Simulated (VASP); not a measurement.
These are PBE GGA, VASP's PBE PAW potentials (set 64) (plane waves; VASP) values and carry that method's errors.

The input files of a VASP run:

### INCAR
```
SYSTEM = ZnCu2SnSe4
PREC = Accurate
ENCUT = 300
EDIFF = 1E-6
NELM = 100
ALGO = Normal
LREAL = .FALSE.
LASPH = .TRUE.
ISMEAR = 1
SIGMA = 0.03
GGA = PE
LMAXMIX = 4
LWAVE = .FALSE.
LCHARG = .FALSE.
ISIF = 2
```

**POSCAR**
```
ZnCu2SnSe4
11.6518540
 -0.2513694387   0.2513694387   0.5000000000
  0.2513694387  -0.2513694387   0.5000000000
  0.2513694387   0.2513694387  -0.5000000000
Zn Cu Sn Se
1 2 1 4
direct
  0.7500000000   0.2500000000   0.5000000000
  0.2500000000   0.7500000000   0.5000000000
  0.0000000000   0.0000000000   0.0000000000
  0.5000000000   0.5000000000   0.0000000000
  0.6297500000   0.6365300000   0.5262400000
  0.3634700000   0.8897100000   0.9932200000
  0.1102900000   0.1035100000   0.4737600000
  0.8964900000   0.3702500000   0.0067800000
```

**KPOINTS**
```
Automatic mesh
0
Gamma
5 5 5
0 0 0
```

POTCAR, in this order: Zn Cu Sn_d Se (PBE.64 set). Program: vasp_std.

The run wrote:

### OUTCAR
```
 ion  position               nearest neighbor table
   1  0.750  0.250  0.500-   6 2.52   5 2.52   7 2.52   8 2.52
   2  0.250  0.750  0.500-   8 2.48   6 2.48   7 2.48   5 2.48
   3  0.000  0.000  0.000-   7 2.48   8 2.48   5 2.48   6 2.48
   4  0.500  0.500  0.000-   5 2.65   6 2.65   8 2.65   7 2.65
   5  0.630  0.637  0.526-   2 2.48   3 2.48   1 2.52   4 2.65
   6  0.363  0.890  0.993-   2 2.48   3 2.48   1 2.52   4 2.65
   7  0.110  0.104  0.474-   2 2.48   3 2.48   1 2.52   4 2.65
   8  0.896  0.370  0.007-   2 2.48   3 2.48   1 2.52   4 2.65
  LATTYP: Found a body centered tetragonal cell.
 ALAT       =     5.8578400000
 C/A-ratio  =     1.9891041749
 Subroutine PRICEL returns:
 Original cell was already a primitive cell.
 Subroutine GETGRP returns: Found  4 space group operations
The static configuration has the point symmetry S_4 .
The dynamic configuration has the point symmetry S_4 .
 Subroutine INISYM returns: Found  4 space group operations
 Subroutine IBZKPT returns following result:
 Found     21 irreducible k-points:

 Following reciprocal coordinates:
            Coordinates               Weight
  0.000000  0.000000  0.000000      1.000000
  0.200000 -0.000000  0.000000      8.000000
  0.400000 -0.000000  0.000000      8.000000
  0.200000  0.200000  0.000000      8.000000
  0.400000  0.200000  0.000000      8.000000
 -0.400000 -0.200000 -0.400000      8.000000
 -0.400000  0.200000 -0.000000      8.000000
  0.400000 -0.200000 -0.200000      8.000000
 -0.200000  0.200000  0.000000      4.000000
  0.400000  0.400000  0.000000      8.000000
 -0.400000  0.400000  0.000000      4.000000
  0.200000  0.200000  0.200000      8.000000
 -0.200000  0.200000  0.200000      4.000000
 -0.400000  0.400000  0.200000      4.000000
  0.400000 -0.400000  0.200000      4.000000
 -0.200000  0.400000  0.200000      8.000000
 -0.400000 -0.400000  0.200000      8.000000
...
```

**OSZICAR**
```
       N       E                     dE             d eps       ncg     rms          rms(c)
DAV:   1     0.562801937341E+03    0.56280E+03   -0.23146E+04  1814   0.133E+03
DAV:   2     0.528624378249E+02   -0.50994E+03   -0.49739E+03  1812   0.376E+02
DAV:   3    -0.263033950599E+02   -0.79166E+02   -0.77593E+02  2327   0.162E+02
DAV:   4    -0.311399762448E+02   -0.48366E+01   -0.47678E+01  2324   0.404E+01
DAV:   5    -0.313269918297E+02   -0.18702E+00   -0.18663E+00  2500   0.838E+00    0.122E+01
DAV:   6    -0.318445741518E+02   -0.51758E+00   -0.36734E+01  2756   0.888E+01    0.100E+01
DAV:   7    -0.294677770583E+02    0.23768E+01   -0.86465E+00  2308   0.667E+01    0.469E+00
DAV:   8    -0.296535114926E+02   -0.18573E+00   -0.48199E+00  2852   0.274E+01    0.345E+00
DAV:   9    -0.295460582712E+02    0.10745E+00   -0.15031E+00  2517   0.192E+01    0.933E-01
DAV:  10    -0.295351676959E+02    0.10891E-01   -0.13711E-01  2580   0.711E+00    0.255E-01
DAV:  11    -0.295364242523E+02   -0.12566E-02   -0.16614E-02  2788   0.223E+00    0.195E-01
DAV:  12    -0.295367045171E+02   -0.28026E-03   -0.34225E-03  2748   0.134E+00    0.102E-01
DAV:  13    -0.295366881397E+02    0.16377E-04   -0.12586E-03  2812   0.535E-01    0.158E-02
DAV:  14    -0.295367195977E+02   -0.31458E-04   -0.14554E-04  2516   0.109E-01    0.159E-02
DAV:  15    -0.295367221374E+02   -0.25397E-05   -0.28565E-05  2620   0.850E-02    0.368E-03
DAV:  16    -0.295367230870E+02   -0.94959E-06   -0.46411E-06  2004   0.177E-02
   1 F= -.29536723E+02 E0= -.29536730E+02  d E =0.213257E-04
```

### OUTCAR
```
------------------------ aborting loop because EDIFF is reached ----------------------------------------
  FORCE on cell =-STRESS in cart. coord.  units (eV):
  Direction    XX          YY          ZZ          XY          YZ          ZX
  --------------------------------------------------------------------------------------
  Total       -3.0520637     -3.0520637     -2.9052643     -0.0000001      0.0000000      0.0000000
  in kB      -24.4604324    -24.4604324    -23.2839246     -0.0000011      0.0000000      0.0000000
  external PRESSURE =     -24.0682631 kB  Pullay stress =       0.0000000 kB
  volume of cell :      199.91
      direct lattice vectors                 reciprocal lattice vectors
    -2.928920000  2.928920000  5.825927000     0.000000000  0.170711388  0.085823252
     2.928920000 -2.928920000  5.825927000     0.170711388  0.000000000  0.085823252
     2.928920000  2.928920000 -5.825927000     0.170711388  0.170711388  0.000000000
 POSITION                                       TOTAL-FORCE (eV/Angst)
 -----------------------------------------------------------------------------------
     -0.00000      2.92892      2.91296        -0.000000      0.000000     -0.000000
      2.92892     -0.00000      2.91296        -0.000000      0.000000     -0.000000
      0.00000      0.00000      0.00000        -0.000000      0.000000     -0.000000
      0.00000      0.00000      5.82593        -0.000000     -0.000000     -0.000000
      1.56117      1.52146      4.31142         0.036975     -0.048422      0.011044
      4.45038      1.36775      1.51451        -0.048422     -0.036975     -0.011044
      1.36775      1.40746     -1.51451        -0.036975      0.048422      0.011044
     -1.52146      1.56117      7.34043         0.048422      0.036975     -0.011044
 -----------------------------------------------------------------------------------
    total drift:                                0.000140      0.000139      0.000098
  FREE ENERGIE OF THE ION-ELECTRON SYSTEM (eV)
  ---------------------------------------------------
  free  energy   TOTEN  =       -29.5367230870 eV

  energy  without entropy=      -29.5367444128  energy(sigma->0) =      -29.53673020
```
(Selected blocks of OUTCAR.)

At this cut-off the stress carries a Pulay error, which pulls relaxed volumes low.

The structure comes from a computed database's ZnCu2SnSe4 entry. Its cell was scaled and not relaxed at this level, so the pressure also reflects that strain. The run is one of a series of settings (SIGMA = 0.03, KPOINTS 5×5×5 Γ-centred mesh against the base run), some of them coarse on purpose.
